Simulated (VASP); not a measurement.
OSZICAR of a VASP run on IrO₂ (rutile):

File OSZICAR:
```
       N       E                     dE             d eps       ncg     rms          rms(c)
DAV:   1     0.468831401141E+03    0.46883E+03   -0.21469E+04  3000   0.166E+03
DAV:   2     0.106261962482E+02   -0.45821E+03   -0.44852E+03  3044   0.472E+02
DAV:   3    -0.486740112832E+02   -0.59300E+02   -0.57955E+02  4462   0.162E+02
DAV:   4    -0.511869579265E+02   -0.25129E+01   -0.24770E+01  3689   0.320E+01
DAV:   5    -0.512678081021E+02   -0.80850E-01   -0.80685E-01  4105   0.607E+00    0.445E+01
DAV:   6    -0.450141067142E+02    0.62537E+01   -0.48351E+01  4529   0.611E+01    0.215E+01
DAV:   7    -0.441668837112E+02    0.84722E+00   -0.71170E+00  4611   0.310E+01    0.136E+01
DAV:   8    -0.440320567834E+02    0.13483E+00   -0.78118E-01  4657   0.955E+00    0.122E+00
DAV:   9    -0.440275916177E+02    0.44652E-02   -0.31767E-02  3738   0.145E+00    0.642E-01
DAV:  10    -0.440242105621E+02    0.33811E-02   -0.10725E-02  4314   0.124E+00    0.159E-01
DAV:  11    -0.440240184202E+02    0.19214E-03   -0.20194E-03  3661   0.309E-01    0.565E-02
DAV:  12    -0.440240325534E+02   -0.14133E-04   -0.10120E-04  3807   0.134E-01    0.358E-02
DAV:  13    -0.440240332089E+02   -0.65553E-06   -0.18925E-05  3704   0.324E-02    0.878E-03
DAV:  14    -0.440240335849E+02   -0.37603E-06   -0.11789E-06  4142   0.865E-03    0.319E-03
DAV:  15    -0.440240335154E+02    0.69508E-07   -0.43179E-07  3369   0.578E-03
   1 F= -.44024034E+02 E0= -.44024196E+02  d E =-.440240E+02
       N       E                     dE             d eps       ncg     rms          rms(c)
DAV:   1    -0.440592399679E+02   -0.35206E-01   -0.41276E+00  3000   0.158E+01    0.166E+00
DAV:   2    -0.440415565266E+02    0.17683E-01   -0.13177E-01  4053   0.334E+00    0.975E-01
DAV:   3    -0.440298865814E+02    0.11670E-01   -0.17612E-02  3999   0.109E+00    0.288E-01
DAV:   4    -0.440294769736E+02    0.40961E-03   -0.38112E-03  4110   0.509E-01    0.963E-02
DAV:   5    -0.440294579670E+02    0.19007E-04   -0.26927E-04  3841   0.177E-01    0.367E-02
DAV:   6    -0.440294559129E+02    0.20541E-05   -0.25812E-05  4171   0.394E-02    0.126E-02
DAV:   7    -0.440294572960E+02   -0.13831E-05   -0.43868E-06  4068   0.183E-02    0.527E-03
DAV:   8    -0.440294577070E+02   -0.41093E-06   -0.60559E-07  3463   0.721E-03    0.146E-03
DAV:   9    -0.440294577661E+02   -0.59124E-07   -0.78745E-08  1992   0.252E-03
   2 F= -.44029458E+02 E0= -.44030026E+02  d E =-.542425E-02
       N       E                     dE             d eps       ncg     rms          rms(c)
DAV:   1    -0.440372382541E+02   -0.77805E-02   -0.60189E-01  3000   0.603E+00    0.638E-01
DAV:   2    -0.440345914894E+02    0.26468E-02   -0.19275E-02  4056   0.126E+00    0.376E-01
DAV:   3    -0.440328660236E+02    0.17255E-02   -0.26352E-03  3958   0.422E-01    0.107E-01
DAV:   4    -0.440328216519E+02    0.44372E-04   -0.55729E-04  3980   0.186E-01    0.327E-02
DAV:   5    -0.440328195088E+02    0.21431E-05   -0.35512E-05  3801   0.604E-02    0.131E-02
DAV:   6    -0.440328192967E+02    0.21213E-06   -0.36256E-06  4180   0.152E-02    0.420E-03
DAV:   7    -0.440328195031E+02   -0.20639E-06   -0.41826E-07  2905   0.529E-03    0.188E-03
DAV:   8    -0.440328195702E+02   -0.67182E-07   -0.50207E-08  1810   0.212E-03
   3 F= -.44032820E+02 E0= -.44033234E+02  d E =-.878605E-02
       N       E                     dE             d eps       ncg     rms          rms(c)
DAV:   1    -0.440338361022E+02   -0.10166E-02   -0.30878E-01  3000   0.432E+00    0.212E-01
DAV:   2    -0.440339382174E+02   -0.10212E-03   -0.62561E-03  4042   0.705E-01    0.117E-01
DAV:   3    -0.440338169927E+02    0.12122E-03   -0.17505E-04  3951   0.100E-01    0.592E-02
DAV:   4    -0.440337918422E+02    0.25151E-04   -0.46601E-05  4368   0.560E-02    0.178E-02
DAV:   5    -0.440337916118E+02    0.23041E-06   -0.41490E-06  4343   0.225E-02    0.760E-03
DAV:   6    -0.440337916432E+02   -0.31428E-07   -0.27914E-07  2411   0.477E-03
   4 F= -.44033792E+02 E0= -.44034193E+02  d E =-.972073E-03
       N       E                     dE             d eps       ncg     rms          rms(c)
DAV:   1    -0.440338512929E+02   -0.59681E-04   -0.28186E-02  3004   0.131E+00    0.637E-02
DAV:   2    -0.440338609256E+02   -0.96327E-05   -0.57272E-04  4033   0.213E-01    0.353E-02
DAV:   3    -0.440338499616E+02    0.10964E-04   -0.15921E-05  3946   0.301E-02    0.178E-02
DAV:   4    -0.440338477325E+02    0.22291E-05   -0.41440E-06  4126   0.162E-02    0.501E-03
DAV:   5    -0.440338477243E+02    0.82036E-08   -0.33260E-07  2515   0.639E-03
   5 F= -.44033848E+02 E0= -.44034246E+02  d E =-.102815E-02
```

Question: Which electronic solver shows in the log?

Answer: It is blocked Davidson (ALGO = Normal, or the opening steps of other solvers). The INCAR had ALGO = Normal.

Question: Can the final energy be trusted as converged?

Answer: Self-consistency was reached. It stopped with EDIFF = 1E-7, NELM = 100, NSW = 30 and EDIFFG = -0.01 after 5 ionic steps (AM05 GGA, plane waves, VASP's PBE PAW potentials (set 64)).

The compound is IrO2 in the rutile structure. This cell is one point of a volume scan, at 1.06 of the reference volume. Symmetry was kept, so distortions that lower it aren't found.
